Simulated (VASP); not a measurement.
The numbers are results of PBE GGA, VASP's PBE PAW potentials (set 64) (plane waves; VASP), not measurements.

VASP input:

File POSCAR:
```
LiF
1
    0.0000000000     2.0180310000     2.0180310000
    2.0180310000     0.0000000000     2.0180310000
    2.0180310000     2.0180310000     0.0000000000
Li F
1 1
Direct
  0.0000000000   0.0000000000   0.0000000000
  0.5000000000   0.5000000000   0.5000000000
```

KPOINTS:
```
Automatic mesh
0
Gamma
9 9 9
0 0 0
```

### INCAR
```
ENCUT=400
LEPSILON=.TRUE.
NELM=100   # most electronic steps
LCHARG=.FALSE.
EDIFF=1E-8
ALGO=Normal
ISMEAR=0
IBRION=8   # DFPT with symmetry
SYSTEM=LiF
LREAL=.FALSE.
PREC=Accurate
GGA=PE
NSW=1
LWAVE=.FALSE.
SIGMA=0.01
LASPH=.TRUE.   # aspherical one-centre terms
ISIF=2   # forces and stress, cell fixed
```

POTCAR, in this order: Li_sv F (PBE.64 set). Program: vasp_std.

What VASP printed:

### OUTCAR
```
 ion  position               nearest neighbor table
   1  0.000  0.000  0.000-   2 2.02   2 2.02   2 2.02   2 2.02   2 2.02   2 2.02
   2  0.500  0.500  0.500-   1 2.02   1 2.02   1 2.02   1 2.02   1 2.02   1 2.02
  LATTYP: Found a face centered cubic cell.
 ALAT       =     4.0360620000
 Subroutine PRICEL returns:
 Original cell was already a primitive cell.
 Subroutine GETGRP returns: Found 48 space group operations
The static configuration has the point symmetry O_h .
The dynamic configuration has the point symmetry O_h .
 Subroutine INISYM returns: Found 48 space group operations
 Subroutine IBZKPT returns following result:
 Found     35 irreducible k-points:

 Following reciprocal coordinates:
            Coordinates               Weight
  0.000000  0.000000  0.000000      1.000000
  0.111111  0.000000  0.000000      8.000000
  0.222222  0.000000  0.000000      8.000000
  0.333333  0.000000  0.000000      8.000000
  0.444444  0.000000  0.000000      8.000000
  0.111111  0.111111  0.000000      6.000000
  0.222222  0.111111  0.000000     24.000000
  0.333333  0.111111  0.000000     24.000000
  0.444444  0.111111  0.000000     24.000000
 -0.444444  0.111111  0.000000     24.000000
 -0.333333  0.111111  0.000000     24.000000
 -0.222222  0.111111  0.000000     24.000000
 -0.111111  0.111111  0.000000     12.000000
  0.222222  0.222222  0.000000      6.000000
  0.333333  0.222222  0.000000     24.000000
  0.444444  0.222222  0.000000     24.000000
 -0.444444  0.222222  0.000000     24.000000
 -0.333333  0.222222  0.000000     24.000000
 -0.222222  0.222222  0.000000     12.000000
  0.333333  0.333333  0.000000      6.000000
  0.444444  0.333333  0.000000     24.000000
 -0.444444  0.333333  0.000000     24.000000
 -0.333333  0.333333  0.000000     12.000000
  0.444444  0.444444  0.000000      6.000000
 -0.444444  0.444444  0.000000     12.000000
  0.333333  0.222222  0.111111     24.000000
  0.444444  0.222222  0.111111     48.000000
 -0.444444  0.222222  0.111111     48.000000
  0.444444  0.333333  0.111111     24.000000
 -0.444444  0.333333  0.111111     48.000000
 -0.333333  0.333333  0.111111     48.000000
 -0.222222  0.333333  0.111111     24.000000
 -0.444444  0.444444  0.111111     24.000000
 -0.333333  0.444444  0.111111     24.000000
 -0.333333  0.444444  0.222222     24.000000
 Subroutine IBZKPT_HF returns following result:
   k-points           NKPTS =     35   k-points in BZ     NKDIM =     35   number of bands    NBANDS=      9
   number of dos      NEDOS =    301   number of ions     NIONS =      2
   total plane-waves  NPLWV =   8000
   dimension x,y,z NGX =    20 NGY =   20 NGZ =   20
   dimension x,y,z NGXF=    40 NGYF=   40 NGZF=   40
   ions per type =               1   1
   PREC   = accura    normal or accurate (medium, high low for compatibility)
   ISTART =      0    job   : 0-new  1-cont  2-samecut
   ICHARG =      2    charge: 1-file 2-atom 10-const
   ISPIN  =      1    spin polarized calculation?
   LNONCOLLINEAR =      F non collinear calculations
   LSORBIT =      F    spin-orbit coupling
   INIWAV =      1    electr: 0-lowe 1-rand  2-diag
   ENCUT  =  400.0 eV  29.40 Ry    5.42 a.u.   4.65  4.65  4.65*2*pi/ulx,y,z
   NELM   =    100;   NELMIN=  2; NELMDL= -5     # of ELM steps
   EDIFF  = 0.1E-07   stopping-criterion for ELM
   LREAL  =      F    real-space projection
   NLSPLINE    = F    spline interpolate recip. space projectors
   LMAXMIX     =    2 max onsite mixed and CHGCAR
   VOSKOWN=      0    Vosko Wilk Nusair interpolation
   EDIFFG = 0.1E-06   stopping-criterion for IOM
   NSW    =      1    number of steps for IOM
   NBLOCK =      1;   KBLOCK =      1    inner block; outer block
...
```

OUTCAR:
```


 HEAD OF MICROSCOPIC STATIC DIELECTRIC TENSOR (INDEPENDENT PARTICLE, excluding Hartree and local field effects)
 ------------------------------------------------------
           2.057056    -0.000000     0.000000
          -0.000000     2.057056    -0.000000
          -0.000000     0.000000     2.057056
 ------------------------------------------------------

 MACROSCOPIC STATIC DIELECTRIC TENSOR (including local field effects in DFT)
 ------------------------------------------------------
           2.037149    -0.000000    -0.000000
          -0.000000     2.037149     0.000000
          -0.000000     0.000000     2.037149
 ------------------------------------------------------

 PIEZOELECTRIC TENSOR (including local field effects)  for field in x, y, z        (e  Angst)
          XX          YY          ZZ          XY          YZ          ZX
  --------------------------------------------------------------------------------
  x     0.00000     0.00000     0.00000     0.00000     0.00000     0.00000
  y     0.00000     0.00000     0.00000     0.00000     0.00000     0.00000
  z     0.00000     0.00000     0.00000     0.00000     0.00000     0.00000

 PIEZOELECTRIC TENSOR (including local field effects)  for field in x, y, z        (C/m^2)
          XX          YY          ZZ          XY          YZ          ZX
  --------------------------------------------------------------------------------
  x     0.00000     0.00000     0.00000     0.00000     0.00000     0.00000
  y     0.00000     0.00000     0.00000     0.00000     0.00000     0.00000
  z     0.00000     0.00000     0.00000     0.00000     0.00000     0.00000

 BORN EFFECTIVE CHARGES (including local field effects) (in |e|, cummulative output)
 ---------------------------------------------------------------------------------
 ion    1
    1     1.03706     0.00000     0.00000
    2     0.00000     1.03706     0.00000
    3    -0.00000    -0.00000     1.03706
 ion    2
    1    -1.03706    -0.00000    -0.00000
    2    -0.00000    -1.03706    -0.00000
    3     0.00000     0.00000    -1.03706

   1 f  =   10.270736 THz    64.532940 2PiTHz  342.594891 cm-1    42.476334 meV

   2 f  =   10.270736 THz    64.532940 2PiTHz  342.594891 cm-1    42.476334 meV

   3 f  =   10.270736 THz    64.532940 2PiTHz  342.594891 cm-1    42.476334 meV

   4 f/i=    0.036065 THz     0.226602 2PiTHz    1.202995 cm-1     0.149152 meV

   5 f/i=    0.036065 THz     0.226602 2PiTHz    1.202995 cm-1     0.149152 meV

   6 f/i=    0.036065 THz     0.226602 2PiTHz    1.202995 cm-1     0.149152 meV

 MACROSCOPIC STATIC DIELECTRIC TENSOR IONIC CONTRIBUTION
 ------------------------------------------------------
           5.376696     0.000000    -0.000000
           0.000000     5.376696     0.000000
          -0.000000     0.000000     5.376696
 ------------------------------------------------------

 ELASTIC MODULI CONTR FROM IONIC RELAXATION (kBar)
 Direction    XX          YY          ZZ          XY          YZ          ZX
 --------------------------------------------------------------------------------
 XX           0.0000      0.0000      0.0000      0.0000      0.0000      0.0000
 YY           0.0000      0.0000      0.0000      0.0000      0.0000      0.0000
 ZZ           0.0000      0.0000      0.0000      0.0000      0.0000      0.0000
 XY           0.0000      0.0000      0.0000      0.0000      0.0000      0.0000
 YZ           0.0000      0.0000      0.0000      0.0000      0.0000      0.0000
 ZX           0.0000      0.0000      0.0000      0.0000      0.0000      0.0000
 --------------------------------------------------------------------------------

 PIEZOELECTRIC TENSOR IONIC CONTR  for field in x, y, z        (C/m^2)
          XX          YY          ZZ          XY          YZ          ZX
  --------------------------------------------------------------------------------
  x     0.00000     0.00000     0.00000     0.00000     0.00000     0.00000
  y     0.00000     0.00000     0.00000     0.00000     0.00000     0.00000
  z     0.00000     0.00000     0.00000     0.00000     0.00000     0.00000
```
(Selected blocks of OUTCAR.)

The 400 eV cut-off is low for Li_sv, which treats the Li 1s electrons as valence. The stress carries a Pulay error, which pulls relaxed volumes low, and the optical phonon frequency and the ionic part of the dielectric constant shouldn't be taken as converged PBE values.

The structure comes from a computed database's LiF entry; how it stands against other phases isn't given here. The cell was not relaxed at this level. The run is one of a series of settings (EDIFF = 1E-8, IBRION = 8, LEPSILON = .TRUE., NSW = 1 against the base run), some of them coarse on purpose.
